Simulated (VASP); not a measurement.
# From one sheet to two: SnS monolayer, part 3 of 6

What are the lattice, gap and band positions of SnS monolayer, and what does a second sheet change?

VASP 6.6.1, plane waves and PAW; the level of theory is named at each step.

So far, least gap on mesh and path (eV): step 4 (vacuum level and density of states) 1.66.

## (5) The slab in a field, field -0.1

Level of this step: PBE with D3(BJ); plane waves and PAW (Sn, S) (VASP).

A field across the slab, with the atoms held, gives the electronic response: the dipole changes linearly with the field, and the energy has a linear term from the slab's own dipole and a quadratic one from its polarisability.

Contents of INCAR:

```
SYSTEM = SnS
PREC = Normal
ENCUT = 350
EDIFF = 1E-06
NELM = 120
ISMEAR = 0
SIGMA = 0.03
LREAL = .FALSE.
ALGO = Fast
GGA = PE
IVDW = 12
NBANDS = 16
LORBIT = 11
LWAVE = .FALSE.
LCHARG = .FALSE.
KPAR = 4
IDIPOL = 3
LDIPOL = .TRUE.
DIPOL = 0.5 0.5 0.5
EFIELD = -0.1
```

Contents of POSCAR:

```
SnS
1.0
    4.3456146273      0.0000000000      0.0000000000
    0.0000000000      4.0676482876      0.0000000000
    0.0000000000      0.0000000000     22.0000000000
Sn S
2 2
Direct
    0.1064251893      0.0000000000      0.5667176399
    0.6064251893      0.5000000000      0.4332823601
    0.5135748107      0.5000000000      0.5498537267
    0.0135748107      0.0000000000      0.4501462733
```

Contents of KPOINTS:

```
Automatic mesh
0
Gamma
7 8 1
0 0 0
```

Potentials, in the order of the species: Sn and S (PBE family, release 64).

The run is started by

```
mpirun -np 4 vasp_std
```

What it wrote:

```text
[... set-up lines as in an earlier step ...]
 entering main loop
       N       E                     dE             d eps       ncg     rms          rms(c)
DAV:   1     0.122147336784E+03    0.12215E+03   -0.49027E+03   640   0.625E+02
DAV:   2     0.194746134748E+01   -0.12020E+03   -0.11412E+03   968   0.134E+02
DAV:   3    -0.178459637435E+02   -0.19793E+02   -0.19579E+02   840   0.639E+01
DAV:   4    -0.184713222428E+02   -0.62536E+00   -0.62311E+00   888   0.143E+01
DAV:   5    -0.184863226341E+02   -0.15000E-01   -0.14991E-01   856   0.217E+00    0.768E+00
RMM:   6    -0.175899950271E+02    0.89633E+00   -0.14791E+00   680   0.497E+00    0.505E+00
RMM:   7    -0.175721779763E+02    0.17817E-01   -0.53046E-01   722   0.309E+00    0.217E+00
RMM:   8    -0.175504101855E+02    0.21768E-01   -0.85341E-02   741   0.156E+00    0.374E-01
RMM:   9    -0.175463728250E+02    0.40374E-02   -0.92557E-03   829   0.596E-01    0.125E-01
RMM:  10    -0.175449663895E+02    0.14064E-02   -0.46104E-03   819   0.336E-01    0.933E-02
RMM:  11    -0.175442716706E+02    0.69472E-03   -0.21023E-03   808   0.220E-01    0.499E-02
RMM:  12    -0.175450316606E+02   -0.75999E-03   -0.11495E-03   800   0.152E-01    0.381E-02
RMM:  13    -0.175454958133E+02   -0.46415E-03   -0.30306E-04   796   0.863E-02    0.167E-02
RMM:  14    -0.175458724183E+02   -0.37660E-03   -0.92386E-05   772   0.513E-02    0.138E-02
RMM:  15    -0.175462274567E+02   -0.35504E-03   -0.38312E-05   836   0.318E-02    0.427E-03
RMM:  16    -0.175463472181E+02   -0.11976E-03   -0.15246E-05   793   0.178E-02    0.363E-03
RMM:  17    -0.175464249020E+02   -0.77684E-04   -0.71849E-06   734   0.111E-02    0.138E-03
RMM:  18    -0.175464420084E+02   -0.17106E-04   -0.22224E-06   668   0.609E-03    0.104E-03
RMM:  19    -0.175464507160E+02   -0.87076E-05   -0.71877E-07   627   0.365E-03    0.434E-04
RMM:  20    -0.175464532389E+02   -0.25229E-05   -0.31045E-07   563   0.238E-03    0.256E-04
RMM:  21    -0.175464545248E+02   -0.12859E-05   -0.11295E-07   423   0.163E-03    0.731E-05
RMM:  22    -0.175464554482E+02   -0.92344E-06   -0.52302E-08   368   0.143E-03
   1 F= -.18440897E+02 E0= -.18440897E+02  d E =-.156970E-19
```

Wall time 9.4 s (4 MPI ranks of AMD EPYC 9R45, shared host); peak memory 0.88 GiB; 35 s of CPU time.

OUTCAR, selected parts (step 5):

```text
   NELECT =      20.0000    total number of electrons

 dipolmoment           0.000000      0.000000     -0.052875 electrons x Angstroem

 E-fermi :  -2.2994

 k-point     1 :       0.0000    0.0000    0.0000
  band No.  band energies     occupation
    ...
      6      -5.4225      2.00000
      7      -5.3537      2.00000
      8      -4.0615      2.00000
      9      -3.9618      2.00000
     10      -2.4831      2.00000
     11      -0.7195      0.00000
     12       0.8852      0.00000
     13       1.2564      0.00000
     14       1.5375      0.00000
     15       2.0563      0.00000
    ...

 Edisp (eV)   -0.89444

  Total       0.05028    -0.03281    -0.04355     0.00000     0.00000     0.00309
  in kB       0.20714    -0.13518    -0.17941     0.00000     0.00000     0.01274
  external pressure =       -0.04 kB  Pullay stress =        0.00 kB

 POSITION                                       TOTAL-FORCE (eV/Angst)
 -----------------------------------------------------------------------------------
      0.46248      0.00000     12.46779        -0.005490      0.000000      0.029888
      2.63529      2.03382      9.53221         0.002689      0.000000      0.027859
      2.23180      2.03382     12.09678         0.008296      0.000000     -0.042421
      0.05899      0.00000      9.90322        -0.005495      0.000000     -0.015326
 -----------------------------------------------------------------------------------
    total drift:                                0.000880     -0.000000      0.000087

  FREE ENERGIE OF THE ION-ELECTRON SYSTEM (eV)
  ---------------------------------------------------
  free  energy   TOTEN  =       -18.4408972879 eV

  energy  without entropy=      -18.4408972879  energy(sigma->0) =      -18.44089729

 vacuum level on the upper side and lower side of the slab         2.927         1.349

[... 9 parts as in an earlier step ...]

[... 8 further parts left out ...]
```

Numbers from this step:

```yaml
electronic_cycles: 22
fermi_energy: -2.299 eV
dipole_moment: 0, 0, -0.05287 e·Å
least_direct_gap_on_the_k_mesh: 1.764 eV
```

VASP counts the dipole in electrons times Å, so a positive number points the physical dipole along −c. A positive EFIELD is likewise a physical field along −c.

Energy at zero smearing: -18.44090 eV.

## (6) The slab in a field, field 0.1

INCAR, as its differences from that of step 5:

```diff
@@ -19,2 +19,2 @@
 DIPOL = 0.5 0.5 0.5
-EFIELD = -0.1
+EFIELD = 0.1
```

POSCAR is that of step 5.

KPOINTS is that of step 5.

The run is started by

```
mpirun -np 4 vasp_std
```

What it wrote:

```text
[... set-up lines as in an earlier step ...]
 entering main loop
       N       E                     dE             d eps       ncg     rms          rms(c)
DAV:   1     0.121980917399E+03    0.12198E+03   -0.49037E+03   640   0.625E+02
DAV:   2     0.215350187990E+01   -0.11983E+03   -0.11414E+03   928   0.133E+02
DAV:   3    -0.178482168725E+02   -0.20002E+02   -0.19777E+02   848   0.640E+01
DAV:   4    -0.184716645577E+02   -0.62345E+00   -0.62142E+00   888   0.144E+01
[...]
RMM:  20    -0.175464531668E+02   -0.27050E-05   -0.31254E-07   552   0.234E-03    0.221E-04
RMM:  21    -0.175464545076E+02   -0.13408E-05   -0.11771E-07   421   0.163E-03    0.913E-05
RMM:  22    -0.175464554296E+02   -0.92197E-06   -0.52191E-08   366   0.142E-03
   1 F= -.18440897E+02 E0= -.18440897E+02  d E =-.156954E-19
```

Wall time 9.2 s (4 MPI ranks); peak memory 0.88 GiB.

From OUTCAR (step 6):

```text
 Edisp (eV)   -0.89444

  Total       0.05029    -0.03278    -0.04353     0.00000     0.00000    -0.00309
  in kB       0.20720    -0.13506    -0.17935     0.00000     0.00000    -0.01273
  external pressure =       -0.04 kB  Pullay stress =        0.00 kB

 POSITION                                       TOTAL-FORCE (eV/Angst)
 -----------------------------------------------------------------------------------
      0.46248      0.00000     12.46779         0.002688      0.000000     -0.027859
      2.63529      2.03382      9.53221        -0.005495      0.000000     -0.029891
      2.23180      2.03382     12.09678        -0.005495      0.000000      0.015353
      0.05899      0.00000      9.90322         0.008302      0.000000      0.042398
 -----------------------------------------------------------------------------------
    total drift:                                0.000905     -0.000000     -0.000080

  FREE ENERGIE OF THE ION-ELECTRON SYSTEM (eV)
  ---------------------------------------------------
  free  energy   TOTEN  =       -18.4408972693 eV

  energy  without entropy=      -18.4408972693  energy(sigma->0) =      -18.44089727

[... 2 parts as in an earlier step ...]

[... 1 further part left out ...]
[key lines of the parts left out:]
E-fermi :  -2.2994
```

Numbers from this step:

| Item | Value |
| --- | --- |
| dipole moment | 0, 0, 0.05287 e·Å |

Energy at zero smearing: -18.44090 eV.

## (7) With spin-orbit coupling

This step: PBE with D3(BJ), spin-orbit coupling; plane waves and PAW (Sn, S) (VASP 6.6.1).

For heavy elements spin-orbit coupling shifts the highest filled levels.

INCAR, as its differences from that of step 6:

```diff
@@ -11,4 +11,8 @@
 IVDW = 12
-NBANDS = 16
-LORBIT = 11
+LNONCOLLINEAR = .TRUE.
+MAGMOM = 0 0 0 0 0 0 0 0 0 0 0 0
+NBANDS = 32
+GGA_COMPAT = .FALSE.
+LASPH = .TRUE.
+LSORBIT = .TRUE.
 LWAVE = .FALSE.
@@ -19,2 +23 @@
 DIPOL = 0.5 0.5 0.5
-EFIELD = 0.1
```

POSCAR is that of step 6.

KPOINTS is that of step 6.

Contents of KPOINTS_OPT:

```
Line mode
14
Line-mode
Reciprocal
  0.00000000   0.00000000   0.00000000 GAMMA
 -0.50000000   0.00000000   0.00000000 X

 -0.50000000   0.00000000   0.00000000 X
 -0.50000000  -0.50000000   0.00000000 S

 -0.50000000  -0.50000000   0.00000000 S
  0.00000000  -0.50000000   0.00000000 Y

  0.00000000  -0.50000000   0.00000000 Y
  0.00000000   0.00000000   0.00000000 GAMMA

  0.00000000   0.00000000   0.00000000 GAMMA
 -0.50000000  -0.50000000   0.00000000 S
```

The run is started by

```
mpirun -np 4 vasp_ncl
```

What it wrote:

```text
[... set-up lines as in an earlier step ...]
 entering main loop
       N       E                     dE             d eps       ncg     rms          rms(c)
DAV:   1     0.127267241548E+03    0.12727E+03   -0.47162E+03  2248   0.626E+02
DAV:   2     0.602173628571E+01   -0.12125E+03   -0.11598E+03  3440   0.139E+02
DAV:   3    -0.173103182381E+02   -0.23332E+02   -0.22893E+02  2808   0.663E+01
DAV:   4    -0.184732061746E+02   -0.11629E+01   -0.11529E+01  2752   0.185E+01
DAV:   5    -0.185067677479E+02   -0.33562E-01   -0.33538E-01  2912   0.314E+00    0.774E+00
RMM:   6    -0.176371019911E+02    0.86967E+00   -0.14355E+00  2333   0.492E+00    0.507E+00
RMM:   7    -0.176209229038E+02    0.16179E-01   -0.49527E-01  2497   0.303E+00    0.217E+00
RMM:   8    -0.175981045184E+02    0.22818E-01   -0.67157E-02  2679   0.143E+00    0.563E-01
RMM:   9    -0.175968298738E+02    0.12746E-02   -0.76355E-03  2947   0.585E-01    0.273E-01
RMM:  10    -0.175957151067E+02    0.11148E-02   -0.37489E-03  2872   0.299E-01    0.117E-01
RMM:  11    -0.175940122842E+02    0.17028E-02   -0.26603E-03  2857   0.239E-01    0.558E-02
RMM:  12    -0.175940441115E+02   -0.31827E-04   -0.75431E-04  2859   0.128E-01    0.495E-02
RMM:  13    -0.175950552123E+02   -0.10111E-02   -0.87853E-04  2834   0.115E-01    0.294E-02
RMM:  14    -0.175952102918E+02   -0.15508E-03   -0.15421E-04  2830   0.593E-02    0.252E-02
RMM:  15    -0.175953716728E+02   -0.16138E-03   -0.74160E-05  2715   0.400E-02    0.898E-03
RMM:  16    -0.175955740773E+02   -0.20240E-03   -0.21302E-05  2908   0.230E-02    0.542E-03
RMM:  17    -0.175957147369E+02   -0.14066E-03   -0.89186E-06  2950   0.131E-02    0.321E-03
RMM:  18    -0.175958151678E+02   -0.10043E-03   -0.71059E-06  2671   0.898E-03    0.140E-03
RMM:  19    -0.175958300255E+02   -0.14858E-04   -0.15136E-06  2389   0.451E-03    0.179E-03
RMM:  20    -0.175958458137E+02   -0.15788E-04   -0.68234E-07  2400   0.336E-03    0.583E-04
RMM:  21    -0.175958475713E+02   -0.17577E-05   -0.27419E-07  2101   0.208E-03    0.621E-04
RMM:  22    -0.175958490614E+02   -0.14901E-05   -0.89713E-08  1694   0.130E-03    0.544E-04
RMM:  23    -0.175958498381E+02   -0.77663E-06   -0.77116E-08  1733   0.121E-03
   1 F= -.18490292E+02 E0= -.18490292E+02  d E =-.293459E-13  mag=     0.0000    -0.0000    -0.0000
 Start KPOINTS_OPT (optional k-point list driver)
k-point batch [1-35\70]
       N       E                     dE             ncg
DAV:   1    -0.377129820566E+03   -0.12470E+05     2240
DAV:   2    -0.441115230683E+04   -0.40340E+04     3416
DAV:   3    -0.514627772902E+04   -0.73513E+03     2856
DAV:   4    -0.518013679597E+04   -0.33859E+02     2856
DAV:   5    -0.518105213803E+04   -0.91534E+00     2928
DAV:   6    -0.518107977478E+04   -0.27637E-01     3016
DAV:   7    -0.518108092877E+04   -0.11540E-02     2936
DAV:   8    -0.518108099084E+04   -0.62066E-04     2936
DAV:   9    -0.518108099377E+04   -0.29296E-05     2168
DAV:  10    -0.518108099398E+04   -0.20940E-06     1712
k-point batch [36-70\70]
       N       E                     dE             ncg
DAV:   1    -0.333391483588E+03   -0.96613E+04     2240
DAV:   2    -0.432764420431E+04   -0.39943E+04     3432
DAV:   3    -0.509482599472E+04   -0.76718E+03     2808
DAV:   4    -0.513219117848E+04   -0.37365E+02     2904
DAV:   5    -0.513321627311E+04   -0.10251E+01     2936
DAV:   6    -0.513325190035E+04   -0.35627E-01     3088
DAV:   7    -0.513325323657E+04   -0.13362E-02     2992
DAV:   8    -0.513325331031E+04   -0.73734E-04     3000
DAV:   9    -0.513325331357E+04   -0.32594E-05     2216
DAV:  10    -0.513325331378E+04   -0.21360E-06     1784
```

Run time: 1.9 min. Hardware: 4 MPI ranks; peak memory 3.2 GiB; 7.5 min of CPU time.

Parts of OUTCAR (step 7):

```text
   k-points           NKPTS =     35   k-points in BZ     NKDIM =     35   number of bands    NBANDS=     32

   NELECT =      20.0000    total number of electrons

 dipolmoment           0.000000      0.000000     -0.000000 electrons x Angstroem

 E-fermi :  -2.3432

 k-point     1 :       0.0000    0.0000    0.0000
  band No.  band energies     occupation
    ...
     16      -4.0927      1.00000
     17      -3.9475      1.00000
     18      -3.9475      1.00000
     19      -2.4873      1.00000
     20      -2.4873      1.00000
     21      -0.7315      0.00000
     22      -0.7315      0.00000
     23       0.8729      0.00000
     24       0.8729      0.00000
     25       1.2638      0.00000
    ...

 Edisp (eV)   -0.89444

  Total       0.05378    -0.04701    -0.06700     0.00000     0.00000     0.00000
  in kB       0.22158    -0.19368    -0.27603     0.00000     0.00000     0.00000
  external pressure =       -0.08 kB  Pullay stress =        0.00 kB

 POSITION                                       TOTAL-FORCE (eV/Angst)
 -----------------------------------------------------------------------------------
      0.46248      0.00000     12.46779         0.002855      0.000000     -0.004186
      2.63529      2.03382      9.53221         0.002855      0.000000      0.004186
      2.23180      2.03382     12.09678        -0.002855      0.000000     -0.019388
      0.05899      0.00000      9.90322        -0.002855      0.000000      0.019388
 -----------------------------------------------------------------------------------
    total drift:                                0.000912      0.000000     -0.000000

  FREE ENERGIE OF THE ION-ELECTRON SYSTEM (eV)
  ---------------------------------------------------
  free  energy   TOTEN  =       -18.4902916777 eV

  energy  without entropy=      -18.4902916777  energy(sigma->0) =      -18.49029168

 vacuum level on the upper side and lower side of the slab         2.098         2.098

 Spin-Orbit-Coupling matrix elements
 Ion:    1  E_soc:     -0.0466076
 Ion:    2  E_soc:     -0.0466076
 Ion:    3  E_soc:     -0.0023700
 Ion:    4  E_soc:     -0.0023700

[... 7 parts as in an earlier step ...]

[... 8 further parts left out ...]
```

LASPH is switched on together with spin-orbit coupling, so the change from the scalar run holds both.

This step gave:

```
electronic cycles                 : 23
free energy (TOTEN)               : -18.49 eV
Fermi energy                      : -2.343 eV
least gap on mesh and path        : 1.582 eV
least direct gap on mesh and path : 1.701 eV
dipole moment                     : 0, 0, 0 e·Å
```

On-site spin-orbit energy by atom:

```
atom  on-site spin-orbit energy (eV)
 Sn1                         -0.0466
 Sn2                         -0.0466
  S3                         -0.0024
  S4                         -0.0024
```

The electronic bands at the labelled points (eV, zero at the valence-band top; v1 is the highest filled band, c1 the lowest empty one):

```csv
point,v4,v3,v2,v1,c1,c2,c3,c4
Γ,-1.46,-1.46,0.00,0.00,1.75,1.75,3.36,3.36
0.46 of the way,-0.57,-0.57,-0.42,-0.42,2.20,2.20,2.55,2.55
X,-0.33,-0.33,-0.33,-0.33,2.03,2.03,2.03,2.03
0.46 of the way,-0.92,-0.92,-0.85,-0.85,2.64,2.64,2.82,2.82
S,-1.31,-1.31,-1.26,-1.26,3.51,3.51,3.63,3.63
0.46 of the way,-1.17,-1.15,-1.12,-1.09,2.68,2.78,2.86,2.87
Y,-0.57,-0.57,-0.52,-0.52,1.87,1.87,1.98,1.98
0.46 of the way,-0.71,-0.61,-0.43,-0.41,2.13,2.22,2.43,2.44
Γ,-1.46,-1.46,0.00,0.00,1.75,1.75,3.36,3.36
0.46 of the way,-0.89,-0.88,-0.31,-0.30,2.29,2.34,2.82,2.84
S,-1.31,-1.31,-1.26,-1.26,3.51,3.51,3.63,3.63
```

[end of part 3 of 6]

[Lines on the potential files, build, host, timing and source positions are cut from VASP's logs without a mark.]

[Logs are printed without paths, hosts, clocks, repeated set-up lines and the standing remarks that a program may print on its own settings, such as how far it seeks lower states.]

[Hosts, paths, dates, database ids (printed as entryN), source tags and the programs' standing remarks are cut or masked in the printed files.]

[Runs that stopped without an error message from VASP are left out.]

[In band tables of VASP the shares of atoms and orbitals are scaled to a sum of 1 inside the atoms' spheres.]
